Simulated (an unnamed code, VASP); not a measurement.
# Cross-check of InSe between VASP and the unnamed code, part 2 of 2

Wanted: the spread between two codes on one cell, functional and k mesh. The cell is taken from a series of runs on this material, whose earlier steps may have relaxed, scaled, displaced or heated it; both programs get it as it stands.

VASP 6.6.1 and the unnamed code.

So far: The structure; VASP: zone-centre phonons, PBEsol.

## 2. VASP: zone-centre phonons, PBEsol (continued)

Level of this step: PBEsol; plane waves and PAW (In_d, Se) (VASP).

Numbers of over 12 decimals in the logs are rounded to 6 here.

OUTCAR, selected parts (step 2):

```text
ion  position               nearest neighbor table
   1  0.336  0.672  0.363-   3 2.66   3 2.66   3 2.68   2 2.78
   2  0.336  0.672  0.282-   4 2.66   4 2.66   4 2.68   1 2.78
   3  0.664  0.328  0.399-   1 2.66   1 2.66   1 2.68
   4  0.664  0.328  0.246-   2 2.66   2 2.66   2 2.68

  LATTYP: Found a base centered orthorhombic cell.
 ALAT       =     3.9960860633
 B/A-ratio  =     1.8186533480
 C/A-ratio  =     8.5333397379

 Subroutine GETGRP returns: Found  4 space group operations
 (whereof  2 operations were pure point group operations)

The static configuration has the point symmetry C_1h.
 The point group associated with its full space group is C_2v.

 Found     25 irreducible k-points:

   k-points           NKPTS =     25   k-points in BZ     NKDIM =     25   number of bands    NBANDS=     25

   dimension x,y,z NGX =    30 NGY =   30 NGZ =  250
   dimension x,y,z NGXF=    60 NGYF=   60 NGZF=  500

   ENCUT  =  500.0 eV  36.75 Ry    6.06 a.u.   7.29  7.56 62.17*2*pi/ulx,y,z

   NELECT =      38.0000    total number of electrons

 k-points in reciprocal lattice and weights: Automatic mesh
   0.00000000  0.00000000  0.00000000       0.012
   0.11111111 -0.00000000  0.00000000       0.049
   0.22222222  0.00000000  0.00000000       0.049
   0.33333333 -0.00000000  0.00000000       0.049
   0.44444444  0.00000000  0.00000000       0.049
   0.00000000  0.11111111  0.00000000       0.025
   0.11111111  0.11111111  0.00000000       0.049
   0.22222222  0.11111111  0.00000000       0.049
   0.33333333  0.11111111  0.00000000       0.049
[...]
0.00000000  0.44444444  0.00000000       0.025
   0.11111111  0.44444444  0.00000000       0.025

 average (electrostatic) potential at core
       1-104.0585       2-104.0585       3 -61.0439       4 -61.0439

  Total       -0.5214453     -2.1757920      0.0205783      0.0000000      0.0000000      0.0000000
  in kB       -1.6872361     -7.0401917      0.0665851      0.0000000      0.0000000      0.0000000
  external PRESSURE =      -2.8869476 kB  Pullay stress =       0.0000000 kB

  energy-cutoff  :      500.00
  volume of cell :      495.16
      direct lattice vectors                 reciprocal lattice vectors
     3.996086063  0.000000000  0.000000000     0.250244861  0.137598988  0.000000000
    -1.998043032  3.633747649  0.000000000     0.000000000  0.275197976  0.000000000
     0.000000000  0.000000000 34.099960000     0.000000000  0.000000000  0.029325548

 POSITION                                       TOTAL-FORCE (eV/Angst)
 -----------------------------------------------------------------------------------
     -0.00000      2.44149     12.38975        -0.000000      0.000865     -0.019283
     -0.00000      2.44149      9.61025        -0.000000      0.000865      0.019283
      1.99804      1.19226     13.61606         0.000000     -0.000865      0.018641
      1.99804      1.19226      8.38394         0.000000     -0.000865     -0.018641
 -----------------------------------------------------------------------------------
    total drift:                                0.000000      0.001179      0.000032

 Eigenvectors and eigenvalues of the dynamical matrix
 ----------------------------------------------------

   1 f  =    6.512199 THz    40.917351 2PiTHz  217.223565 cm-1    26.932277 meV
             X         Y         Z           dx          dy          dz
     -0.000000  2.441486 12.389755     0.000000   -0.034803    0.599604
     -0.000000  2.441486  9.610245     0.000000   -0.034803   -0.599604
      1.998043  1.192262 13.616057    -0.000000    0.041948   -0.370816
      1.998043  1.192262  8.383943    -0.000000    0.041948    0.370816

   2 f  =    5.632213 THz    35.388239 2PiTHz  187.870410 cm-1    23.292952 meV
             X         Y         Z           dx          dy          dz
     -0.000000  2.441486 12.389755     0.000000   -0.065120    0.446700
     -0.000000  2.441486  9.610245    -0.000000    0.065120    0.446700
      1.998043  1.192262 13.616057    -0.000000    0.086581   -0.537329
      1.998043  1.192262  8.383943     0.000000   -0.086581   -0.537329

   3 f  =    5.076364 THz    31.895735 2PiTHz  169.329274 cm-1    20.994145 meV
             X         Y         Z           dx          dy          dz
     -0.000000  2.441486 12.389755     0.451570   -0.000000   -0.000000
     -0.000000  2.441486  9.610245     0.451570   -0.000000    0.000000
      1.998043  1.192262 13.616057    -0.544136    0.000000    0.000000
      1.998043  1.192262  8.383943    -0.544136    0.000000   -0.000000

   4 f  =    4.990106 THz    31.353760 2PiTHz  166.452014 cm-1    20.637410 meV
             X         Y         Z           dx          dy          dz
     -0.000000  2.441486 12.389755    -0.000000   -0.450256   -0.055047
     -0.000000  2.441486  9.610245    -0.000000   -0.450256    0.055047
      1.998043  1.192262 13.616057     0.000000    0.542242    0.014589
      1.998043  1.192262  8.383943     0.000000    0.542242   -0.014589

   5 f  =    4.962122 THz    31.177934 2PiTHz  165.518583 cm-1    20.521680 meV
             X         Y         Z           dx          dy          dz
     -0.000000  2.441486 12.389755     0.437628   -0.000000   -0.000000
     -0.000000  2.441486  9.610245    -0.437628    0.000000   -0.000000
      1.998043  1.192262 13.616057    -0.555411    0.000000    0.000000
      1.998043  1.192262  8.383943     0.555411   -0.000000    0.000000

   6 f  =    4.841988 THz    30.423108 2PiTHz  161.511335 cm-1    20.024844 meV
             X         Y         Z           dx          dy          dz
     -0.000000  2.441486 12.389755     0.000000    0.428200    0.069216
     -0.000000  2.441486  9.610245    -0.000000   -0.428200    0.069216
      1.998043  1.192262 13.616057    -0.000000   -0.552187   -0.083328
      1.998043  1.192262  8.383943     0.000000    0.552187   -0.083328

   7 f  =    3.096684 THz    19.457039 2PiTHz  103.294260 cm-1    12.806850 meV
             X         Y         Z           dx          dy          dz
     -0.000000  2.441486 12.389755     0.000000    0.010887   -0.370736
     -0.000000  2.441486  9.610245     0.000000    0.010887    0.370736
      1.998043  1.192262 13.616057    -0.000000   -0.012402   -0.601899
      1.998043  1.192262  8.383943    -0.000000   -0.012402    0.601899

   8 f  =    1.115749 THz     7.010459 2PiTHz   37.217385 cm-1     4.614366 meV
             X         Y         Z           dx          dy          dz
     -0.000000  2.441486 12.389755    -0.000000    0.558930   -0.001778
     -0.000000  2.441486  9.610245     0.000000   -0.558930   -0.001778
      1.998043  1.192262 13.616057    -0.000000    0.433120    0.000573
      1.998043  1.192262  8.383943     0.000000   -0.433120    0.000573

   9 f  =    1.076920 THz     6.766488 2PiTHz   35.922186 cm-1     4.453781 meV
             X         Y         Z           dx          dy          dz
     -0.000000  2.441486 12.389755     0.555411    0.000000   -0.000000
     -0.000000  2.441486  9.610245    -0.555411   -0.000000   -0.000000
      1.998043  1.192262 13.616057     0.437628    0.000000    0.000000
      1.998043  1.192262  8.383943    -0.437628   -0.000000    0.000000

  10 f/i=    0.001856 THz     0.011664 2PiTHz    0.061920 cm-1     0.007677 meV
             X         Y         Z           dx          dy          dz
     -0.000000  2.441486 12.389755     0.544136    0.000000    0.000000
     -0.000000  2.441486  9.610245     0.544136    0.000000    0.000000
      1.998043  1.192262 13.616057     0.451570    0.000000    0.000000
      1.998043  1.192262  8.383943     0.451570    0.000000    0.000000

  11 f/i=    0.003806 THz     0.023915 2PiTHz    0.126962 cm-1     0.015741 meV
             X         Y         Z           dx          dy          dz
     -0.000000  2.441486 12.389755    -0.000000    0.544003    0.000219
     -0.000000  2.441486  9.610245    -0.000000    0.544003   -0.000219
      1.998043  1.192262 13.616057    -0.000000    0.451730    0.000397
      1.998043  1.192262  8.383943    -0.000000    0.451730   -0.000397

  12 f/i=    0.007020 THz     0.044105 2PiTHz    0.234147 cm-1     0.029030 meV
             X         Y         Z           dx          dy          dz
     -0.000000  2.441486 12.389755    -0.000000    0.000818    0.543751
     -0.000000  2.441486  9.610245    -0.000000   -0.000818    0.543751
      1.998043  1.192262 13.616057    -0.000000    0.000579    0.452033
      1.998043  1.192262  8.383943    -0.000000   -0.000579    0.452033

 ELASTIC MODULI CONTR FROM IONIC RELAXATION (kBar)
 Direction    XX          YY          ZZ          XY          YZ          ZX
 --------------------------------------------------------------------------------
 XX         -71.0510    -37.5130    -51.9440      0.0000      0.0000     -0.0000
 YY         -37.5130    -68.1129    -54.8729      0.0000     -0.0000      0.0000
 ZZ         -51.9440    -54.8729   -192.5487      0.0000      0.0000      0.0000
 XY           0.0000      0.0000      0.0000    -20.4212      0.0000      0.0000
 YZ          -0.0000      0.0000      0.0000      0.0000    -65.5002      0.0000
 ZX          -0.0000      0.0000      0.0000      0.0000      0.0000    -78.4064
 --------------------------------------------------------------------------------
```

## 3. The unnamed code: zone-centre phonons, PBEsol

The unnamed code runs on its PAW soft_1 files.

The same cell, functional and mesh now go to the unnamed code, which takes its cutoff from its data sets.

File input.yaml:

```yaml
crystal:
  lattice:
    - [3.9960860633, 0.0, 0.0]
    - [-1.9980430317, 3.633747649, 0.0]
    - [0.0, 0.0, 34.09996]
  atoms:
    - { symbol: In, position: [0.3359459547, 0.6718919095, 0.3633363464] }
    - { symbol: In, position: [0.3359459547, 0.6718919095, 0.2818257007] }
    - { symbol: Se, position: [0.6640540453, 0.3281080905, 0.3992983161] }
    - { symbol: Se, position: [0.6640540453, 0.3281080905, 0.245863731] }
  periodic: [true, true, false]
kpoints:
  mp_grid: { grid: [9, 9, 1] }
hamiltonian:
  xc: pbesol
  pseudopotentials: { kind: paw, paw: { folder: soft_1 }, xc_functional: pbe }
scf:
  occupations: { method: fixed }
output:
  eigenvalues: true
phonons:
  method: dfpt
```

Launch:

```console
> dft run input.yaml --threads 4 --pin off --max-ram 16384MiB --backend cpu --events-out ev --progress --plain --runs-dir out
```

The program printed:

```text
Warning: crystal.symmetry: narrowed to the stabiliser of the run's FFT grids — unitary ops 4 → 2. A phonons.method: dfpt run fills in the rows of the dynamical matrix that it does not solve by its symmetry operations, which is exact only for operations that map its FFT grids onto themselves: filled in by any other, the frequencies could depend on the order in which like atoms are typed, or, by more than the grids' own error, on where the crystal sits among the grids' points. Excluded: 2 operations. The run can therefore solve more perturbations, solve them on more k-points, or both, and cost more. [rest of the remark cut]
Engine: dft, aarch64-unknown-linux-gnu
Pseudopotentials: kind: paw
Pseudopotential: In, paw, valence charge 13, recommended cutoff 420 eV (normal), soft_1/In.paw
Pseudopotential: Se, paw, valence charge 16, recommended cutoff 420 eV (normal), soft_1/Se.paw
Functional definition: PBEsol
  exchange = pbesol_x
  correlation = pbesol_c
Crystal: 4 atoms, lattice volume = 495.158 Å³
Basis set: ecut = 420 eV, 9635 PW (Γ), exchange–correlation on 60×60×480 points (8 copies of the dense FFT grid, shifted against one another)
Bands: 35, of which v1, the nominal top of the filled ones, is band 29 counted from 1 (28 counted from 0)
Symmetry: 4 space group operations
k-points: 25 of 81 (irreducible under 2 space group operations, time reversal used)
Non-local potential: In, projectors of the file, l = 0: 2, l = 1: 2, l = 2: 2, l = 3: 1
Non-local potential: Se, projectors of the file, l = 0: 2, l = 1: 2, l = 2: 3, l = 3: 1
PAW form: soft (Blöchl's): semilocal exchange-correlation on the pseudo side does not see the compensation charge
PAW frozen core: In, regenerated for the run's functional, and the local potential with it (the file was generated under x = pbe(κ = 0.804, μ = 0.219515), c = pbe(β = 0.066725))
PAW frozen core: Se, regenerated for the run's functional, and the local potential with it (the file was generated under x = pbe(κ = 0.804, μ = 0.219515), c = pbe(β = 0.066725))
PAW one-centre angular grid: In, 590 points (default); XC on 64 Gauss nodes
PAW one-centre angular grid: Se, 590 points (default); XC on 64 Gauss nodes
Initial density: superposition of atomic densities (neutral atoms: chi_scale 0, normalization atom)
Initial wavefunctions: pseudopotential atomic-orbital guess
Functional: x = pbesol(κ = 0.804, μ = 0.123457), c = pbesol(β = 0.046)
iter 1 solved again at ethr=3.05e-3 eV; its pass at ethr=3.10e-3 eV (dr2=1.77e0 eV) is discarded
SCF iter   1: F=—  HF=-21901.690500 eV  |F-HF|=—  |Δ(HF+E_count)|=         —  Δρ=1.40e-2  dr2=1.79e0  ethr=3.05e-3  ⟨swp⟩=1.0  Hψ=4652  notcnv=0  defer=87
preconditioner: auto → Resta (q_TF=auto, 1.908 Å⁻¹)  ε∞=1.6  [insulator: Δε(μ)=1.353 eV  Ē_g=13.478 eV  n_scr=66 (ndim 8)  ℏωp=10.3 eV  f_vac=0.736  ε∞_Penn≈1.6  vacuum switching on, ρ_ref=1.3e-2 e/Å³]
SCF iter   2: F=—  HF=-21901.286771 eV  |F-HF|=—  |Δ(HF+E_count)|=   4.04e-1  Δρ=7.14e-3  dr2=5.14e-1  ethr=3.05e-3  ⟨swp⟩=4.2  Hψ=1709  notcnv=0  defer=99
SCF iter   3: F=—  HF=-21901.220754 eV  |F-HF|=—  |Δ(HF+E_count)|=   6.60e-2  Δρ=3.90e-3  dr2=1.38e-1  ethr=8.86e-4  ⟨swp⟩=4.2  Hψ=1725  notcnv=0  defer=100
SCF iter   4: F=—  HF=-21901.202600 eV  |F-HF|=—  |Δ(HF+E_count)|=   1.82e-2  Δρ=1.61e-3  dr2=1.43e-2  ethr=2.38e-4  ⟨swp⟩=3.4  Hψ=1390  notcnv=0  defer=100
SCF iter   5: F=—  HF=-21901.201131 eV  |F-HF|=—  |Δ(HF+E_count)|=   1.47e-3  Δρ=3.70e-4  dr2=6.77e-4  ethr=2.47e-5  ⟨swp⟩=2.5  Hψ=1238  notcnv=0  defer=100
SCF iter   6: F=—  HF=-21901.201325 eV  |F-HF|=—  |Δ(HF+E_count)|=   1.94e-4  Δρ=1.04e-4  dr2=3.91e-5  ethr=1.17e-6  ⟨swp⟩=3.4  Hψ=2043  notcnv=0  defer=100
SCF iter   7: F=—  HF=-21901.201332 eV  |F-HF|=—  |Δ(HF+E_count)|=   7.12e-6  Δρ=3.03e-5  dr2=2.73e-6  ethr=6.75e-8  ⟨swp⟩=2.4  Hψ=1424  notcnv=0  defer=100
SCF iter   8: F=—  HF=-21901.201294 eV  |F-HF|=—  |Δ(HF+E_count)|=   3.80e-5  Δρ=6.23e-6  dr2=2.21e-7  ethr=4.71e-9  ⟨swp⟩=3.0  Hψ=1768  notcnv=0  defer=100
SCF iter   9: F=—  HF=-21901.201294 eV  |F-HF|=—  |Δ(HF+E_count)|=   1.03e-7  Δρ=2.30e-6  dr2=1.65e-8  ethr=3.82e-10  ⟨swp⟩=3.0  Hψ=1826  notcnv=0  defer=100
SCF iter  10: F=—  HF=-21901.201294 eV  |F-HF|=—  |Δ(HF+E_count)|=  6.11e-10  Δρ=5.23e-7  dr2=1.50e-9  ethr=2.84e-11  ⟨swp⟩=2.8  Hψ=1654  notcnv=0  defer=100
SCF iter  11: F=—  HF=-21901.201294 eV  |F-HF|=—  |Δ(HF+E_count)|=  1.53e-10  Δρ=1.26e-7  dr2=1.13e-10  ethr=2.59e-12  ⟨swp⟩=3.4  Hψ=1982  notcnv=0  defer=100
SCF iter  12: F=-21901.201294 eV  HF=-21901.201294 eV  |F-HF|=3.27e-11  |Δ(HF+E_count)|=  3.64e-12  Δρ=3.86e-8  dr2=2.50e-11  ethr=1.00e-12  ⟨swp⟩=24.8  Hψ=7949  notcnv=0
SCF 1 converged in 12 iterations: F = -21901.201294 eV  dr2 = 2.50e-11
  greatest PAW one-centre occupation: 1.000 electrons in one spin orbital (limit 2), on the Se atom at site 3 (counted from 0), in its partial waves of l = 2
DFPT response loops at Γ: preconditioner auto → none (the input reference at scf.mixing.eps_inf says where Resta's filter doesn't serve); β = 0.50; Broyden in place of MSR1
SCF converged after 12 iterations
Free energy (F): -21901.201294 eV
Harris-Foulkes:  -21901.201294 eV  (|F-HF|=3.27e-11)
Internal energy: -21901.201294 eV  (E = F + TS)
E sigma→0 (E₀):  -21901.201294 eV
Fermi energy:    -5.866873 eV
--- Per-component energies (eV) ---
  E_band       = -1637.642699
  E_kinetic    = 657.057483
  E_local      = -133906.487737  (includes V_loc(G=0)·N_el)
  E_nonlocal   = -48.204704
  E_hartree    = 66475.687751
  E_xc         = -450.897711
  E_vxc        = -357.708739  (∫ρ·V_xc dr)
  E_paw        = -12448.921471  (= ΣΔE_a)
  E_vpaw       = -933.673291  (= ΣTr[D̂ρ^β])
  E_aug_tail   = -0.000480  (compensation charges beyond the density's cutoff)
  E_ewald      = 57818.076865
  E_core_change = 2.488711  (= ΣΔE_core)
  E_smearing   = -0.000000  (= −TS)
  E_closure    = -0.000000  (closes the sum)
  Σ components = -21901.201294   (vs F -21901.201294, Δ=0.00e0)
--- Band table (eV; the first three rows and the last of 25) ---
  k-point 0: bands = [... 25 lower, -6.7029, -6.5047, -6.4266, -5.9581, -4.6810, -3.5174, -1.3273 (-1.3273°), -1.0592 (-1.0592°), ... 2 higher]
  k-point 1: bands = [... 25 lower, -7.2480, -6.6345, -6.5395, -5.8906, -4.0612, -2.8907, -1.8805, -0.9204 (-0.9204°), ... 2 higher]
  k-point 2: bands = [... 25 lower, -7.7011, -6.9309, -6.8010, -5.9751, -3.3645, -2.9236, -1.6020, -1.0826 (-1.0826°), ... 2 higher]
  k-point 24: bands = [... 25 lower, -8.3084, -8.1189, -7.4126, -6.3768, -3.0352, -3.0258, -1.9618, -0.8482, ... 2 higher]
  ° read free of the cell's end (the report's vacuum.weakly_bound_levels)
--- Phonons (Γ-DFPT): 12 representative perturbations + reference, on 25 of 81 k-points (Σ response iterations 44) ---
  ASR residual: 1.102e-4 → 0.000e0 eV/Å²; symmetrization residual: 3.396e-5 eV/Å²
  The last average, over the group as it would stand without the narrowing to the FFT grids, took up to 1.251e-5 eV/Å² of the zone centre's force constants
  ASR residual per site (eV/Å²): 1.90e-5 2.83e-5 8.55e-5 1.10e-4
  Γ frequencies (cm⁻¹): 0.00 0.00 0.00 35.52 36.80 103.12 161.03 165.10 165.97 168.90 187.77 216.71
  non-analytic LO–TO correction: not included (Born effective charges unavailable; polar crystals: no LO–TO splitting at Γ)
```

Wall time 3 min (4 threads of Arm Neoverse V1, shared host); peak memory 2 GiB.

## 4. Comparison

Known differences besides the potentials themselves: fixed occupations in the unnamed code, narrow Gaussian smearing in VASP; the unnamed code cuts the interaction across the vacuum, VASP repeats the sheet without a dipole correction; the data sets hold 58 valence electrons in the unnamed code (on its PAW soft_1 files) and 38 in VASP; the cutoff is 420 eV in the unnamed code and 500 eV in VASP; the unnamed code makes its cores anew for this functional, VASP keeps those of its PBE data sets. Total energies have different zeros and are not compared.

Compared:

```
             quantity  unnamed  VASP  difference
optical mode 1 (cm⁻¹)    35.5   35.9        -0.4
optical mode 2 (cm⁻¹)    36.8   37.2        -0.4
optical mode 3 (cm⁻¹)   103.1  103.3     -0.17 %
optical mode 4 (cm⁻¹)   161.0  161.5     -0.30 %
optical mode 5 (cm⁻¹)   165.1  165.5     -0.25 %
optical mode 6 (cm⁻¹)   166.0  166.5     -0.29 %
optical mode 7 (cm⁻¹)   168.9  169.3     -0.25 %
optical mode 8 (cm⁻¹)   187.8  187.9     -0.05 %
optical mode 9 (cm⁻¹)   216.7  217.2     -0.24 %
```

Modes are paired by rising frequency, not by their patterns, so a pair may set unlike modes beside each other; they are those without the splitting of longitudinal modes. Where the cell holds vacuum, a pressure given here is an average over it and none of the material.

## 5. Summary of results

```yaml
r_m_s_difference_of_the_optical_zone_centre_modes_each_program_s_sorted_by_frequency_zone_centre_phonons_pbesol: 0.40 cm⁻¹
```

What this shows: The r.m.s. difference of the optical zone-centre modes, each program's sorted by frequency is 0.40 cm⁻¹ (zone-centre phonons, PBEsol). The data sets hold unlike numbers of valence electrons (58 in the unnamed code and 38 in VASP), so part of the differences may come from the potentials. Such differences can come from data sets, numerical settings and the points named under the comparisons, not from the functional's error against experiment.

[Lines on the potential files, build, host, timing and source positions are cut from VASP's logs without a mark.]

[Logs are printed without paths, hosts, clocks, repeated set-up lines and the standing remarks that a program may print on its own settings, such as how far it seeks lower states.]

[Hosts, paths, dates, database ids (printed as entryN), source tags and the programs' standing remarks are cut or masked in the printed files.]

[VASP runs that did not converge can be left out without a line of their own.]
